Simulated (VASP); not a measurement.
# From one sheet to two: 1T-SnS2 monolayer, part 4 of 5

What are the lattice, gap and band positions of 1T-SnS2 monolayer, and what does a second sheet change?

VASP 6.6.1, plane waves and PAW; the level of theory is named at each step.

So far, gap on the k-mesh (eV): step 2 (relaxing the monolayer) 1.64; step 8 (a rigid stacking) 1.58.

### Step 11. A rigid stacking

Level of this step: PBE with D3(BJ); plane waves and PAW (Sn, S) (VASP).

Contents of INCAR:

```
SYSTEM = SnS2
PREC = Normal
ENCUT = 350
EDIFF = 1E-05
NELM = 120
ISMEAR = 0
SIGMA = 0.03
LREAL = .FALSE.
ALGO = Fast
GGA = PE
IVDW = 12
NBANDS = 22
LORBIT = 11
LWAVE = .FALSE.
LCHARG = .FALSE.
KPAR = 4
IDIPOL = 3
LDIPOL = .TRUE.
DIPOL = 0.5 0.5 0.5
```

Contents of POSCAR:

```
SnS2
1.0
    3.6605172481      0.0000000000      0.0000000000
   -1.8302586240      3.1701009278      0.0000000000
    0.0000000000      0.0000000000     26.0381681040
Sn S
2 4
Direct
    0.0000000000      0.0000000000      0.3834579300
    0.0000000000      0.0000000000      0.6165420700
    0.3333333300      0.6666666700      0.3264438600
    0.6666666700      0.3333333300      0.4404720000
    0.6666666700      0.3333333300      0.5595280000
    0.3333333300      0.6666666700      0.6735561400
```

Contents of KPOINTS:

```
Automatic mesh
0
Gamma
9 9 1
0 0 0
```

PAW data sets: Sn and S (PBE family, release 64).

Run with:

```sh
$ mpirun -np 4 vasp_std
```

The log of the run:

```text
[... set-up lines as in an earlier step ...]
 entering main loop
       N       E                     dE             d eps       ncg     rms          rms(c)
DAV:   1     0.207893145706E+03    0.20789E+03   -0.93005E+03   528   0.813E+02
DAV:   2    -0.117136221405E+01   -0.20906E+03   -0.20308E+03   824   0.185E+02
DAV:   3    -0.265919917770E+02   -0.25421E+02   -0.25122E+02   618   0.728E+01
DAV:   4    -0.274158680647E+02   -0.82388E+00   -0.82038E+00   730   0.155E+01
[...]
RMM:  15    -0.262900044772E+02   -0.27627E-04   -0.56364E-06   417   0.114E-02    0.317E-03
RMM:  16    -0.262900193452E+02   -0.14868E-04   -0.27662E-06   387   0.766E-03    0.133E-03
RMM:  17    -0.262900239841E+02   -0.46388E-05   -0.91690E-07   300   0.510E-03
   1 F= -.27916646E+02 E0= -.27916646E+02  d E =-.886233E-17
```

The job ended after 28 s (4 MPI ranks of AMD EPYC 7R43, shared host; peak memory 0.74 GiB).

Parts of OUTCAR (step 11):

```text
 Edisp (eV)   -1.62662

  Total      -0.22909    -0.22909     1.62229    -0.00000    -0.00000    -0.00000
  in kB      -1.21477    -1.21477     8.60228    -0.00000    -0.00000    -0.00000
  external pressure =        2.06 kB  Pullay stress =        0.00 kB

 POSITION                                       TOTAL-FORCE (eV/Angst)
 -----------------------------------------------------------------------------------
      0.00000      0.00000      9.98454        -0.000000      0.000000     -0.065662
      0.00000      0.00000     16.05363        -0.000000      0.000000      0.065662
     -0.00000      2.11340      8.50000        -0.000000      0.000000     -0.011618
      1.83026      1.05670     11.46908         0.000000      0.000000     -0.370605
      1.83026      1.05670     14.56908         0.000000      0.000000      0.370605
     -0.00000      2.11340     17.53817        -0.000000     -0.000000      0.011618
 -----------------------------------------------------------------------------------
    total drift:                               -0.000000      0.000000     -0.000000

  FREE ENERGIE OF THE ION-ELECTRON SYSTEM (eV)
  ---------------------------------------------------
  free  energy   TOTEN  =       -27.9166456622 eV

  energy  without entropy=      -27.9166456622  energy(sigma->0) =      -27.91664566

[... 2 parts as in an earlier step ...]

[... 1 further part left out ...]
[key lines of the parts left out:]
E-fermi :  -1.8282
```

Energy at zero smearing: -27.91665 eV.

### Step 12. A rigid stacking

INCAR is that of step 11.

Contents of POSCAR:

```
SnS2
1.0
    3.6605172481      0.0000000000      0.0000000000
   -1.8302586240      3.1701009278      0.0000000000
    0.0000000000      0.0000000000     26.0381681040
Sn S
2 4
Direct
    0.0000000000      0.0000000000      0.3834579300
    0.3333333300      0.6666666700      0.6165420700
    0.3333333300      0.6666666700      0.3264438600
    0.6666666700      0.3333333300      0.4404720000
    0.0000000000      1.0000000000      0.5595280000
    0.6666666700      0.3333333300      0.6735561400
```

KPOINTS is that of step 11.

Run with:

```sh
$ mpirun -np 4 vasp_std
```

The log of the run:

```text
[... set-up lines as in an earlier step ...]
 entering main loop
       N       E                     dE             d eps       ncg     rms          rms(c)
DAV:   1     0.207982640148E+03    0.20798E+03   -0.92986E+03   528   0.813E+02
DAV:   2    -0.129564796182E+01   -0.20928E+03   -0.20353E+03   818   0.185E+02
DAV:   3    -0.267036879567E+02   -0.25408E+02   -0.25101E+02   654   0.730E+01
DAV:   4    -0.275619949437E+02   -0.85831E+00   -0.85410E+00   724   0.158E+01
[...]
RMM:  15    -0.264528176092E+02   -0.17273E-04   -0.43037E-06   403   0.110E-02    0.220E-03
RMM:  16    -0.264528360509E+02   -0.18442E-04   -0.26297E-06   376   0.774E-03    0.704E-04
RMM:  17    -0.264528397938E+02   -0.37428E-05   -0.95257E-07   298   0.535E-03
   1 F= -.28084362E+02 E0= -.28084362E+02  d E =-.161898E-16
```

The job ended after 29 s (4 MPI ranks; peak memory 0.73 GiB).

OUTCAR, selected parts (step 12):

```text
 Edisp (eV)   -1.63152

  Total      -0.09913    -0.09913    -0.36682    -0.00000     0.00000    -0.00000
  in kB      -0.52566    -0.52566    -1.94509    -0.00000     0.00000    -0.00000
  external pressure =       -1.00 kB  Pullay stress =        0.00 kB

 POSITION                                       TOTAL-FORCE (eV/Angst)
 -----------------------------------------------------------------------------------
      0.00000      0.00000      9.98454        -0.000000      0.000000      0.023926
     -0.00000      2.11340     16.05363         0.000000     -0.000000     -0.031738
     -0.00000      2.11340      8.50000        -0.000000     -0.000000      0.017843
      1.83026      1.05670     11.46908        -0.000000      0.000000      0.017411
      0.00000      0.00000     14.56908         0.000000      0.000000     -0.018479
      1.83026      1.05670     17.53817         0.000000     -0.000000     -0.008963
 -----------------------------------------------------------------------------------
    total drift:                               -0.000010      0.000006      0.000276

  FREE ENERGIE OF THE ION-ELECTRON SYSTEM (eV)
  ---------------------------------------------------
  free  energy   TOTEN  =       -28.0843620011 eV

  energy  without entropy=      -28.0843620011  energy(sigma->0) =      -28.08436200

[... 2 parts as in an earlier step ...]

[... 1 further part left out ...]
[key lines of the parts left out:]
E-fermi :  -1.9745
```

Energy at zero smearing: -28.08436 eV.

### Step 13. Relaxing the bilayer

The lowest stacking relaxes at the monolayer's lattice.

INCAR: that of step 12 with these lines changed.

```diff
@@ -3,3 +3,3 @@
 ENCUT = 350
-EDIFF = 1E-05
+EDIFF = 1E-06
 NELM = 120
@@ -16,2 +16,8 @@
 KPAR = 4
+IBRION = 2
+NSW = 50
+ISIF = 2
+EDIFFG = -0.015
+POTIM = 0.4
+MAXMIX = 40
 IDIPOL = 3
```

Contents of POSCAR:

```
SnS2
1.0
    3.6605172481      0.0000000000      0.0000000000
   -1.8302586240      3.1701009278      0.0000000000
    0.0000000000      0.0000000000     26.0381681040
Sn S
2 4
Direct
    0.0000000000      0.0000000000      0.3834579300
    0.0000000000      0.0000000000      0.6165420700
    0.3333333300      0.6666666700      0.3264438600
    0.6666666700      0.3333333300      0.4404720000
    0.3333333300      0.6666666700      0.5595280000
    0.6666666700      0.3333333300      0.6735561400
```

KPOINTS is that of step 12.

Run with:

```sh
$ mpirun -np 4 vasp_std
```

The log of the run:

```text
[... set-up lines as in an earlier step ...]
 entering main loop
       N       E                     dE             d eps       ncg     rms          rms(c)
[... 5 cycles as in an earlier step ...]
RMM:   6    -0.265730811128E+02    0.10182E+01   -0.16055E+00   528   0.493E+00    0.787E+00
RMM:   7    -0.265313432064E+02    0.41738E-01   -0.17398E+00   531   0.513E+00    0.183E+00
RMM:   8    -0.264517513585E+02    0.79592E-01   -0.30361E-01   528   0.262E+00    0.330E-01
RMM:   9    -0.264538199742E+02   -0.20686E-02   -0.26611E-02   550   0.993E-01    0.178E-01
RMM:  10    -0.264540612163E+02   -0.24124E-03   -0.59008E-03   589   0.416E-01    0.516E-02
RMM:  11    -0.264542405794E+02   -0.17936E-03   -0.12892E-03   564   0.189E-01    0.276E-02
RMM:  12    -0.264542722747E+02   -0.31695E-04   -0.28585E-04   626   0.852E-02    0.240E-02
RMM:  13    -0.264542952948E+02   -0.23020E-04   -0.53280E-05   590   0.352E-02    0.611E-03
RMM:  14    -0.264543194413E+02   -0.24146E-04   -0.10391E-05   495   0.148E-02    0.437E-03
RMM:  15    -0.264543357863E+02   -0.16345E-04   -0.26166E-06   381   0.731E-03    0.178E-03
RMM:  16    -0.264543556712E+02   -0.19885E-04   -0.22914E-06   368   0.582E-03    0.299E-03
RMM:  17    -0.264543595830E+02   -0.39117E-05   -0.62815E-07   340   0.321E-03    0.146E-03
RMM:  18    -0.264543608977E+02   -0.13147E-05   -0.35566E-07   280   0.226E-03    0.532E-04
RMM:  19    -0.264543633819E+02   -0.24842E-05   -0.17319E-07   313   0.199E-03    0.552E-04
RMM:  20    -0.264543636575E+02   -0.27564E-06   -0.12228E-08   164   0.107E-03
   1 F= -.28086111E+02 E0= -.28086111E+02  d E =-.280861E+02
 curvature:   0.00 expect dE= 0.000E+00 dE for cont linesearch  0.000E+00
 trial: gam= 0.00000 g(F)=  0.118E-03 g(S)=  0.000E+00 ort = 0.000E+00 (trialstep = 0.100E+01)
 search vector abs. value=  0.118E-03
 bond charge predicted
       N       E                     dE             d eps       ncg     rms          rms(c)
DAV:   1    -0.264542264328E+02    0.13695E-03   -0.18719E-03   642   0.211E-01    0.206E-02
RMM:   2    -0.264542114513E+02    0.14981E-04   -0.17436E-04   537   0.691E-02    0.380E-02
RMM:   3    -0.264542325005E+02   -0.21049E-04   -0.49734E-05   529   0.386E-02    0.974E-03
RMM:   4    -0.264542348861E+02   -0.23856E-05   -0.20228E-05   545   0.212E-02    0.938E-03
RMM:   5    -0.264542379801E+02   -0.30940E-05   -0.13593E-05   528   0.168E-02    0.171E-02
RMM:   6    -0.264542338637E+02    0.41163E-05   -0.28339E-06   369   0.833E-03    0.573E-03
RMM:   7    -0.264542342932E+02   -0.42944E-06   -0.93278E-07   331   0.474E-03
   2 F= -.28086221E+02 E0= -.28086221E+02  d E =-.109434E-03
[... from here on, the cycles between the ionic steps are left out ...]
   3 F= -.28086449E+02 E0= -.28086449E+02  d E =-.338313E-03
   4 F= -.28086454E+02 E0= -.28086454E+02  d E =-.342790E-03
   5 F= -.28086526E+02 E0= -.28086526E+02  d E =-.415387E-03
   6 F= -.28086560E+02 E0= -.28086560E+02  d E =-.334391E-04
   7 F= -.28086665E+02 E0= -.28086665E+02  d E =-.138273E-03
   8 F= -.28086866E+02 E0= -.28086866E+02  d E =-.339673E-03
   9 F= -.28087263E+02 E0= -.28087263E+02  d E =-.736063E-03
  10 F= -.28087982E+02 E0= -.28087982E+02  d E =-.145510E-02
  11 F= -.28089157E+02 E0= -.28089157E+02  d E =-.263082E-02
  12 F= -.28090438E+02 E0= -.28090438E+02  d E =-.391194E-02
  13 F= -.28091280E+02 E0= -.28091280E+02  d E =-.841281E-03
  14 F= -.28093208E+02 E0= -.28093208E+02  d E =-.276917E-02
  15 F= -.28094243E+02 E0= -.28094243E+02  d E =-.380489E-02
  16 F= -.28094350E+02 E0= -.28094350E+02  d E =-.391139E-02
  17 F= -.28094441E+02 E0= -.28094441E+02  d E =-.915843E-04
  18 F= -.28094444E+02 E0= -.28094444E+02  d E =-.943488E-04
 curvature:  -4.79 expect dE=-0.246E-03 dE for cont linesearch -0.766E-07
 trial: gam= 0.40319 g(F)=  0.514E-04 g(S)=  0.000E+00 ort = 0.437E-05 (trialstep = 0.135E+01)
 search vector abs. value=  0.249E-03
 bond charge predicted
       N       E                     dE             d eps       ncg     rms          rms(c)
DAV:   1    -0.264246709955E+02    0.47849E-03   -0.13219E-02   564   0.544E-01    0.625E-02
RMM:   2    -0.264247195207E+02   -0.48525E-04   -0.61703E-04   528   0.146E-01    0.688E-02
RMM:   3    -0.264247660737E+02   -0.46553E-04   -0.36867E-04   554   0.843E-02    0.691E-02
RMM:   4    -0.264247414682E+02    0.24606E-04   -0.35261E-05   528   0.372E-02    0.363E-02
RMM:   5    -0.264247348997E+02    0.65685E-05   -0.35517E-05   535   0.243E-02    0.219E-02
RMM:   6    -0.264247352289E+02   -0.32918E-06   -0.27326E-06   381   0.105E-02
  19 F= -.28094493E+02 E0= -.28094493E+02  d E =-.484623E-04
 trial-energy change:   -0.000048  1 .order   -0.000056   -0.000072   -0.000041
 step:   3.1546(harm=  3.1546)  dis= 0.00551  next Energy=   -28.094528 (dE=-0.839E-04)
 reached required accuracy - stopping structural energy minimisation
```

Run time: 4.3 min. Hardware: 4 MPI ranks; peak memory 0.8 GiB.

Parts of OUTCAR (step 13):

```text
   NELECT =      32.0000    total number of electrons

 Edisp (eV)   -1.66929

 E-fermi :  -2.0028

 k-point     1 :       0.0000    0.0000    0.0000
  band No.  band energies     occupation
    ...
     12      -2.5256      2.00000
     13      -2.3086      2.00000
     14      -2.3086      2.00000
     15      -2.2382      2.00000
     16      -2.2382      2.00000
     17       0.1034      0.00000
     18       0.7398      0.00000
     19       1.6843      0.00000
     20       1.7181      0.00000
     21       3.2351      0.00000
    ...

 Edisp (eV)   -1.66976

  Total       0.05399     0.05399    -0.03083     0.00000     0.00000    -0.00000
  in kB       0.28627     0.28627    -0.16345     0.00000     0.00000    -0.00000
  external pressure =        0.14 kB  Pullay stress =        0.00 kB

 POSITION                                       TOTAL-FORCE (eV/Angst)
 -----------------------------------------------------------------------------------
      0.00000      0.00000     10.09785         0.000000     -0.000000     -0.009792
      0.00000      0.00000     15.94032         0.000000      0.000000      0.009792
     -0.00000      2.11340      8.61394        -0.000000     -0.000000      0.004132
      1.83026      1.05670     11.57849         0.000000     -0.000000      0.013754
     -0.00000      2.11340     14.45968        -0.000000      0.000000     -0.013754
      1.83026      1.05670     17.42423         0.000000      0.000000     -0.004132
 -----------------------------------------------------------------------------------
    total drift:                               -0.000000     -0.000000     -0.000000

  FREE ENERGIE OF THE ION-ELECTRON SYSTEM (eV)
  ---------------------------------------------------
  free  energy   TOTEN  =       -28.0944925926 eV

  energy  without entropy=      -28.0944925926  energy(sigma->0) =      -28.09449259

 vacuum level on the upper side and lower side of the slab         4.545         4.545

[... 10 parts as in an earlier step ...]

[... 9 further parts left out ...]
```

Relaxation path:

```tsv
step	energy less that of the first step (eV)	largest force (eV/Å)
1	0.0000	0.0315
2	-0.0001	0.0236
3	-0.0003	0.0433
4	-0.0003	0.0919
5	-0.0004	0.0673
6	-0.0004	0.0661
7	-0.0006	0.0649
8	-0.0008	0.0659
9	-0.0012	0.0707
10	-0.0019	0.0765
11	-0.0030	0.0825
12	-0.0043	0.0990
13	-0.0052	0.0878
14	-0.0071	0.0416
15	-0.0081	0.0555
16	-0.0082	0.0331
17	-0.0083	0.0255
18	-0.0083	0.0234
19	-0.0084	0.0138
```

The atoms that moved most (Å):

```tsv
atom	dx	dy	dz	length
S3	0.000	0.000	0.114	0.114
S6	0.000	0.000	-0.114	0.114
Sn2	0.000	0.000	-0.113	0.113
Sn1	0.000	0.000	0.113	0.113
S4	0.000	0.000	0.109	0.109
S5	0.000	0.000	-0.109	0.109
```

Final coordinates:

```xyz
6
Lattice="3.6605 0.0000 0.0000 -1.8303 3.1701 0.0000 0.0000 0.0000 26.0382" Properties=species:S:1:pos:R:3
Sn    0.0000    0.0000   10.0978
Sn    0.0000    0.0000   15.9403
S     0.0000    2.1134    8.6139
S     1.8303    1.0567   11.5785
S     0.0000    2.1134   14.4597
S     1.8303    1.0567   17.4242
```

This step gave:

```yaml
electronic_cycles: 155
free_energy_toten: -28.09 eV
fermi_energy: -2.003 eV
dipole_moment: 0, 0, 0 e·Å
gap_on_the_k_mesh: 1.581 eV
least_direct_gap_on_the_k_mesh: 1.783 eV
```

The run ended after 19 ionic steps, 0.008 eV below its first step, once the forces on the free atoms met EDIFFG = -0.015.

(Part 4 of 5 ends here.)

[Lines on the potential files, build, host, timing and source positions are cut from VASP's logs without a mark.]

[Logs are printed without paths, hosts, clocks, repeated set-up lines and the standing remarks that a program may print on its own settings, such as how far it seeks lower states.]

[Hosts, paths, dates, database ids (printed as entryN), source tags and the programs' standing remarks are cut or masked in the printed files.]

[Runs that stopped without an error message from VASP are left out.]

[In band tables of VASP the shares of atoms and orbitals are scaled to a sum of 1 inside the atoms' spheres.]
